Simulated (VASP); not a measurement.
**CaO in VASP: how settings move the PBE single point**

Aim: see what changed inputs do to the PBE single point of CaO (rocksalt), under +4.0 % biaxial strain in x and y, free along z.

The runs shown are made with VASP 6.6.1. PAW datasets, plane waves. No spin polarisation and no zero-point or thermal motion.

**1. The system as given**

The cell comes from an earlier relaxation with r2SCAN in another program, then strained, with the atoms relaxed again.

The symmetry is I4/mmm (No. 139, tetragonal); conventional cell a = 3.526 Å, c = 4.704 Å, 14.62 Å³ an atom. Near Ca stand 6 O at 2.35–2.49 Å; near O stand 6 Ca at 2.35–2.49 Å.

The structure in full:

```xyz
2
Lattice="0.0000 2.4935 2.3522 2.4935 0.0000 2.3522 2.4935 2.4935 0.0000" Properties=species:S:1:pos:R:3 pbc="T T T"
Ca    0.0000    0.0000    0.0000
O     2.4935    2.4935    2.3522
```

**2. Baseline**

The input, INCAR:

```
ENCUT = 520.000000
SIGMA = 0.020000
EDIFF = 1.00e-07
GGA = PE
PREC = Accurate
IBRION = -1
ISIF = 2
ISMEAR = -1
NBANDS = 15
NELM = 120
NSW = 0
LASPH = .TRUE.
LCHARG = .FALSE.
LWAVE = .FALSE.
LREAL = .FALSE.
```

The input, KPOINTS:

```
KPOINTS created by Atomic Simulation Environment
0
Gamma
10 10 10
0 0 0
```

The input, POSCAR:

```
Ca O
 1.0000000000000000
     0.0000000000000000    2.4934521181000000    2.3522183347999999
     2.4934521181000000    0.0000000000000000    2.3522183347999999
     2.4934521181000000    2.4934521181000000    0.0000000000000000
 Ca  O
   1   1
Cartesian
  0.0000000000000000  0.0000000000000000  0.0000000000000000
  2.4934521181000000  2.4934521181000000  2.3522183347999999
```

A file KPOINTS_OPT adds named points for the levels; it doesn't enter the self-consistent loop.

Potentials: the recommended PBE PAW datasets, 16 valence electrons.

Run with:

```sh
$ mpirun -np 1 vasp_std
```

The closing lines of the self-consistent loop in OSZICAR:

```text
DAV:  12    -0.127704183332E+02   -0.40265E-07   -0.87267E-06  3536   0.241E-02    0.357E-03
DAV:  13    -0.127704184799E+02   -0.14671E-06   -0.31030E-07  3866   0.579E-03    0.759E-04
DAV:  14    -0.127704185160E+02   -0.36062E-07   -0.31392E-08  2251   0.195E-03
   1 F= -.12770419E+02 E0= -.12770419E+02  d E =-.230276E-11
```

It took 39 s on 1 MPI rank of Intel Xeon Platinum 8488C, shared host; peak memory 0.2 GiB.

Values of the reference: energy (σ→0) -12.7704 eV, pressure -2.38 GPa, gap on the mesh 3.44 eV.

**3. Altered input 1**

The input, INCAR:

```
ENCUT = 520.000000
EDIFF = 1.00e-07
GGA = PE
PREC = Accurate
IBRION = -1
ISIF = 2
NBANDS = 15
NELM = 120
NSW = 0
LASPH = .TRUE.
LCHARG = .FALSE.
LWAVE = .FALSE.
LREAL = .FALSE.
ISMEAR = -5
SIGMA = 0.05
```

KPOINTS is that of step 2.

POSCAR is that of step 2.

Run with:

```sh
$ mpirun -np 1 vasp_std
```

Printed to the terminal (iteration lines stand in OSZICAR):

```text
POSCAR found type information on POSCAR CaO
 POSCAR found :  2 types and       2 ions
 LDA part: xc-table for (Slater+PW92), standard interpolation
 POSCAR, INCAR and KPOINTS ok, starting setup
 FFT: planning ... GRIDC
 FFT: planning ... GRID_SOFT
 FFT: planning ... GRID
 WAVECAR not read
 entering main loop
```

OSZICAR:

```text
N       E                     dE             d eps       ncg     rms          rms(c)
DAV:   1     0.122824504939E+03    0.12282E+03   -0.83357E+03  3060   0.108E+03
DAV:   2    -0.922288844790E+01   -0.13205E+03   -0.12321E+03  3732   0.286E+02
DAV:   3    -0.143701465757E+02   -0.51473E+01   -0.51108E+01  3705   0.587E+01
DAV:   4    -0.145054393805E+02   -0.13529E+00   -0.13522E+00  4399   0.835E+00
DAV:   5    -0.145062177380E+02   -0.77836E-03   -0.77835E-03  3579   0.658E-01    0.860E+00
DAV:   6    -0.128613705250E+02    0.16448E+01   -0.53870E+00  3467   0.220E+01    0.376E+00
DAV:   7    -0.127743857756E+02    0.86985E-01   -0.43758E-01  3363   0.666E+00    0.183E+00
DAV:   8    -0.127709351992E+02    0.34506E-02   -0.79906E-02  3879   0.304E+00    0.402E-01
DAV:   9    -0.127697168836E+02    0.12183E-02   -0.44110E-03  3272   0.545E-01    0.113E-01
DAV:  10    -0.127704407397E+02   -0.72386E-03   -0.82833E-04  3711   0.246E-01    0.451E-02
DAV:  11    -0.127704182929E+02    0.22447E-04   -0.50896E-05  3797   0.831E-02    0.713E-03
DAV:  12    -0.127704183332E+02   -0.40257E-07   -0.87267E-06  3536   0.241E-02    0.357E-03
DAV:  13    -0.127704184799E+02   -0.14671E-06   -0.31030E-07  3866   0.579E-03    0.759E-04
DAV:  14    -0.127704185160E+02   -0.36078E-07   -0.31392E-08  2251   0.195E-03
   1 F= -.12770419E+02 E0= -.12770419E+02  d E =0.000000E+00
```

OUTCAR, selected sections:

```text
k-points           NKPTS =    102   k-points in BZ     NKDIM =    102   number of bands    NBANDS=     15

   NELECT =      16.0000    total number of electrons

   dimension x,y,z NGX =    28 NGY =   28 NGZ =   28
   dimension x,y,z NGXF=    56 NGYF=   56 NGZF=   56

  energy-cutoff  :      520.00
  volume of cell :       29.25
      direct lattice vectors                 reciprocal lattice vectors
     0.000000000  2.493452118  2.352218335    -0.200525206  0.200525206  0.212565302
     2.493452118  0.000000000  2.352218335     0.200525206 -0.200525206  0.212565302
     2.493452118  2.493452118  0.000000000     0.200525206  0.200525206 -0.212565302

 k-points in reciprocal lattice and weights: KPOINTS created by Atomic Simulation Env
   0.00000000  0.00000000  0.00000000       0.001
   0.10000000 -0.00000000  0.00000000       0.008
   0.20000000 -0.00000000  0.00000000       0.008
   0.30000000 -0.00000000  0.00000000       0.008
   0.40000000 -0.00000000  0.00000000       0.008
   0.50000000 -0.00000000  0.00000000       0.004
   0.10000000  0.10000000  0.00000000       0.002
   0.20000000  0.10000000  0.00000000       0.008
[... 94 more k-points ...]

 E-fermi :   2.1796

 k-point     1 :       0.0000    0.0000    0.0000
  band No.  band energies     occupation
      1     -35.7737      2.00000
      2     -16.5888      2.00000
      3     -16.5887      2.00000
      4     -16.5464      2.00000
      5     -13.3795      2.00000
      6       2.0200      2.00000
      7       2.0200      2.00000
      8       2.1472      2.00000
      9       6.2736      0.00000
     10       8.0578      0.00000
     11       8.0578      0.00000
     12       8.4151      0.00000
     13       9.3248      0.00000
     14       9.9490      0.00000
     15      16.8393      0.00000

 k-point     2 :       0.1000   -0.0000    0.0000
  band No.  band energies     occupation
      1     -35.7660      2.00000
      2     -16.6844      2.00000
      3     -16.5958      2.00000
      4     -16.5638      2.00000
      5     -13.2595      2.00000
      6       1.7009      2.00000
      7       1.8964      2.00000
      8       1.9812      2.00000
      9       6.7188      0.00000
     10       8.0903      0.00000
     11       8.2324      0.00000
     12       8.4949      0.00000
     13       9.5366      0.00000
     14      10.1848      0.00000
     15      17.1931      0.00000

 k-point     3 :       0.2000   -0.0000    0.0000
  band No.  band energies     occupation
      1     -35.7456      2.00000
      2     -16.9410      2.00000
      3     -16.6140      2.00000
      4     -16.5725      2.00000
      5     -12.9739      2.00000
      6       0.9695      2.00000
      7       1.5991      2.00000
      8       1.6494      2.00000
      9       7.7170      0.00000
     10       8.1651      0.00000
     11       8.7119      0.00000
     12       8.8532      0.00000
     13      10.0904      0.00000
     14      10.7907      0.00000
     15      17.6229      0.00000

[... the tables of k-points 4 to 102 left out ...]

  Total       -0.9185594     -0.9185594      0.5350937      0.0000000      0.0000000     -0.0000000
  in kB      -50.3162343    -50.3162343     29.3110083      0.0000000      0.0000000     -0.0000000
  external PRESSURE =     -23.7738201 kB  Pullay stress =       0.0000000 kB

 POSITION                                       TOTAL-FORCE (eV/Angst)
 -----------------------------------------------------------------------------------
      0.00000      0.00000      0.00000        -0.000000      0.000000      0.000000
      2.49345      2.49345      2.35222         0.000000     -0.000000      0.000000
 -----------------------------------------------------------------------------------
    total drift:                                0.000000      0.000000      0.000000

  FREE ENERGIE OF THE ION-ELECTRON SYSTEM (eV)
  ---------------------------------------------------
  free  energy   TOTEN  =       -12.7704185160 eV

  energy  without entropy=      -12.7704185160  energy(sigma->0) =      -12.77041852
```

Wall time 35 s (1 MPI rank of Intel Xeon Platinum 8488C, shared host); peak memory 0.19 GiB.

Changed: ISMEAR = -5, SIGMA = 0.05. The run ends normally. Against the reference the energy moves by less than 0.1 meV/atom.

**4. Altered input 2**

INCAR, as its differences from that of step 2:

```diff
@@ -4,3 +4,2 @@
 GGA = PE
-PREC = Accurate
 IBRION = -1
@@ -15 +14,3 @@
 LREAL = .FALSE.
+PREC = High
+ALGO = Conjugate
```

KPOINTS is that of step 2.

POSCAR is that of step 2.

Run with:

```sh
$ mpirun -np 1 vasp_std
```

Standard output, without the iteration lines:

```text
POSCAR found type information on POSCAR CaO
 POSCAR found :  2 types and       2 ions
 LDA part: xc-table for (Slater+PW92), standard interpolation
 POSCAR, INCAR and KPOINTS ok, starting setup
 FFT: planning ... GRIDC
 FFT: planning ... GRID_SOFT
 FFT: planning ... GRID
 WAVECAR not read
 entering main loop
 gam= 0.000 g(H,U,f)=  0.116E+02 0.805E+01 0.419E-12 ort(H,U,f) = 0.000E+00 0.000E+00 0.000E+00
 gam= 0.000 trial= 0.400  step=  0.3694 mean=  0.4000
 gam= 0.037 g(H,U,f)=  0.542E+00 0.185E+00 0.404E-10 ort(H,U,f) =-0.197E+01 0.143E+01 0.246E-09
 gam= 0.037 trial= 0.397  step=  0.7477 mean=  0.3969
 gam= 0.364 g(H,U,f)=  0.223E+00 0.411E-01 0.401E-13 ort(H,U,f) =-0.122E+00 0.117E+00 0.935E-13
 gam= 0.364 trial= 0.432  step=  0.5085 mean=  0.4320
 gam= 0.109 g(H,U,f)=  0.284E-01 0.560E-03 0.841E-12 ort(H,U,f) =-0.818E-02 0.457E-02 0.857E-11
 gam= 0.109 trial= 0.440  step=  0.6489 mean=  0.4397
 gam= 0.087 g(H,U,f)=  0.227E-02 0.252E-03 0.132E-14 ort(H,U,f) = 0.218E-03-0.147E-03 0.269E-14
 gam= 0.087 trial= 0.461  step=  0.5797 mean=  0.4606
 gam= 0.180 g(H,U,f)=  0.386E-03 0.671E-04 0.184E-15 ort(H,U,f) =-0.106E-03 0.128E-03 0.362E-15
 gam= 0.180 trial= 0.473  step=  0.6858 mean=  0.4725
 gam= 0.253 g(H,U,f)=  0.828E-04 0.318E-04 0.254E-16 ort(H,U,f) =-0.656E-04 0.544E-04 0.650E-16
 gam= 0.253 trial= 0.494  step=  0.8353 mean=  0.4938
 gam= 0.240 g(H,U,f)=  0.241E-04 0.338E-05 0.855E-18 ort(H,U,f) =-0.275E-05 0.622E-05 0.514E-17
 gam= 0.240 trial= 0.528  step=  0.7271 mean=  0.5280
 gam= 0.251 g(H,U,f)=  0.659E-05 0.319E-06 0.135E-19 ort(H,U,f) =-0.327E-06-0.389E-06 0.720E-19
 gam= 0.251 trial= 0.548  step=  0.8019 mean=  0.5479
 gam= 0.219 g(H,U,f)=  0.128E-05 0.234E-06 0.425E-19 ort(H,U,f) =-0.259E-06-0.347E-06-0.117E-18
 gam= 0.219 trial= 0.573  step=  0.8942 mean=  0.5733
 gam= 0.386 g(H,U,f)=  0.454E-06 0.130E-06 0.292E-19 ort(H,U,f) =-0.189E-06-0.682E-07 0.116E-19
 gam= 0.386 trial= 0.605  step=  0.6440 mean=  0.6054
 gam= 0.194 g(H,U,f)=  0.928E-07 0.206E-07 0.997E-20 ort(H,U,f) =-0.121E-07 0.323E-07 0.195E-19
 gam= 0.194 trial= 0.609  step=  3.3746 mean=  0.6093
  continued last = 2.056  step=  1.1587 harm=  3.3746 4th-ord=  1.1587
  continued last = 1.371  step=  0.9907 harm=  3.3746 4th-ord=  0.9907
  continued last = 0.914  step=  0.9971 harm=  0.9894 4th-ord=  0.9452 spline=  0.9971
  steps along line     -0.60925E-04   0.60925E-04   0.60925E+00   0.20562E+01   0.13708E+01   0.91388E+00
  energies along line   0.71460E-11  -0.71460E-11  -0.65009E-07   0.12420E-07  -0.64930E-07  -0.75823E-07
 gam= 0.000 g(H,U,f)=  0.436E-07 0.884E-09 0.632E-21 ort(H,U,f) =-0.432E-07 0.513E-08 0.353E-20
 gam= 0.000 trial= 0.648  step=  0.2688 mean=  0.6480
 final diagonalization occupied
```

OSZICAR:

```text
N       E                     dE             d eps       ncg     rms           ort
DAV:   1     0.122791531089E+03    0.12279E+03   -0.95758E+03  1530   0.115E+03
DAV:   2    -0.922296432027E+01   -0.13201E+03   -0.12297E+03  1530   0.286E+02
DAV:   3    -0.143702256442E+02   -0.51473E+01   -0.51108E+01  1530   0.587E+01
DAV:   4    -0.145055184367E+02   -0.13529E+00   -0.13522E+00  1530   0.835E+00
DAV:   5    -0.145062967941E+02   -0.77836E-03   -0.77835E-03  1530   0.658E-01
SDA:   6    -0.878179117648E+01    0.57245E+01   -0.77835E-03  1530   0.196E+02   0.000E+00
CGA:   7    -0.124302689355E+02   -0.36485E+01   -0.36269E+01  1530   0.727E+00  -0.549E+00
CGA:   8    -0.126937389552E+02   -0.26347E+00   -0.26421E+00  1530   0.264E+00  -0.547E-02
CGA:   9    -0.127602685744E+02   -0.66530E-01   -0.66730E-01  1530   0.289E-01  -0.361E-02
CGA:  10    -0.127695386503E+02   -0.92701E-02   -0.92627E-02  1530   0.252E-02   0.702E-04
CGA:  11    -0.127702716471E+02   -0.73300E-03   -0.73169E-03  1530   0.453E-03   0.219E-04
CGA:  12    -0.127704270655E+02   -0.15542E-03   -0.15663E-03  1530   0.115E-03  -0.113E-04
CGA:  13    -0.127704743343E+02   -0.47269E-04   -0.46675E-04  1530   0.275E-04   0.346E-05
CGA:  14    -0.127704845622E+02   -0.10228E-04   -0.10300E-04  1530   0.691E-05  -0.716E-06
CGA:  15    -0.127704871854E+02   -0.26232E-05   -0.27001E-05  1530   0.151E-05  -0.605E-06
CGA:  16    -0.127704877617E+02   -0.57635E-06   -0.61766E-06  1530   0.584E-06  -0.257E-06
CGA:  17    -0.127704879182E+02   -0.15649E-06   -0.15610E-06  1530   0.113E-06   0.201E-07
SDA:  18    -0.127704879945E+02   -0.76262E-07   -0.76289E-07  1530   0.445E-07  -0.381E-07
   1 F= -.12770488E+02 E0= -.12770488E+02  d E =-.161991E-11
```

From OUTCAR:

```text
k-points           NKPTS =    102   k-points in BZ     NKDIM =    102   number of bands    NBANDS=     15

   NELECT =      16.0000    total number of electrons

   dimension x,y,z NGX =    28 NGY =   28 NGZ =   28
   dimension x,y,z NGXF=    36 NGYF=   36 NGZF=   40

  energy-cutoff  :      520.00
  volume of cell :       29.25
      direct lattice vectors                 reciprocal lattice vectors
     0.000000000  2.493452118  2.352218335    -0.200525206  0.200525206  0.212565302
     2.493452118  0.000000000  2.352218335     0.200525206 -0.200525206  0.212565302
     2.493452118  2.493452118  0.000000000     0.200525206  0.200525206 -0.212565302

 k-points in reciprocal lattice and weights: KPOINTS created by Atomic Simulation Env
   0.00000000  0.00000000  0.00000000       0.001
   0.10000000 -0.00000000  0.00000000       0.008
   0.20000000 -0.00000000  0.00000000       0.008
   0.30000000 -0.00000000  0.00000000       0.008
   0.40000000 -0.00000000  0.00000000       0.008
   0.50000000 -0.00000000  0.00000000       0.004
   0.10000000  0.10000000  0.00000000       0.002
   0.20000000  0.10000000  0.00000000       0.008
[... 94 more k-points ...]

 E-fermi :   2.5518

 k-point     1 :       0.0000    0.0000    0.0000
  band No.  band energies     occupation
      1     -35.7738      2.00000
      2     -16.5888      2.00000
      3     -16.5888      2.00000
      4     -16.5464      2.00000
      5     -13.3795      2.00000
      6       2.0200      2.00000
      7       2.0200      2.00000
      8       2.1471      2.00000
      9       6.2736      0.00000
     10       8.0578      0.00000
     11       8.0578      0.00000
     12       8.4151      0.00000
     13       9.3248      0.00000
     14       9.9490      0.00000
     15      16.8393      0.00000

 k-point     2 :       0.1000   -0.0000    0.0000
  band No.  band energies     occupation
      1     -35.7660      2.00000
      2     -16.6844      2.00000
      3     -16.5958      2.00000
      4     -16.5638      2.00000
      5     -13.2595      2.00000
      6       1.7008      2.00000
      7       1.8964      2.00000
      8       1.9811      2.00000
      9       6.7188      0.00000
     10       8.0903      0.00000
     11       8.2323      0.00000
     12       8.4949      0.00000
     13       9.5366      0.00000
     14      10.1848      0.00000
     15      17.1931      0.00000

 k-point     3 :       0.2000   -0.0000    0.0000
  band No.  band energies     occupation
      1     -35.7456      2.00000
      2     -16.9411      2.00000
      3     -16.6140      2.00000
      4     -16.5726      2.00000
      5     -12.9739      2.00000
      6       0.9694      2.00000
      7       1.5990      2.00000
      8       1.6494      2.00000
      9       7.7170      0.00000
     10       8.1651      0.00000
     11       8.7119      0.00000
     12       8.8532      0.00000
     13      10.0903      0.00000
     14      10.7907      0.00000
     15      17.6229      0.00000

[... the tables of k-points 4 to 102 left out ...]

  Total       -0.9182528     -0.9182528      0.5349362      0.0000000      0.0000000     -0.0000000
  in kB      -50.2994408    -50.2994408     29.3023797      0.0000000      0.0000000     -0.0000000
  external PRESSURE =     -23.7655006 kB  Pullay stress =       0.0000000 kB

 POSITION                                       TOTAL-FORCE (eV/Angst)
 -----------------------------------------------------------------------------------
      0.00000      0.00000      0.00000         0.000000      0.000000      0.000000
      2.49345      2.49345      2.35222        -0.000000     -0.000000      0.000000
 -----------------------------------------------------------------------------------
    total drift:                               -0.000000      0.000000      0.000000

  FREE ENERGIE OF THE ION-ELECTRON SYSTEM (eV)
  ---------------------------------------------------
  free  energy   TOTEN  =       -12.7704879945 eV

  energy  without entropy=      -12.7704879945  energy(sigma->0) =      -12.77048799
```

It took 37 s on 1 MPI rank of Intel Xeon Platinum 8488C, shared host; peak memory 0.2 GiB.

Changed: PREC = High, ALGO = Conjugate. VASP runs to the end. Against the reference the energy moves by less than 0.1 meV/atom.

(Part 1 of 2 ends here.)
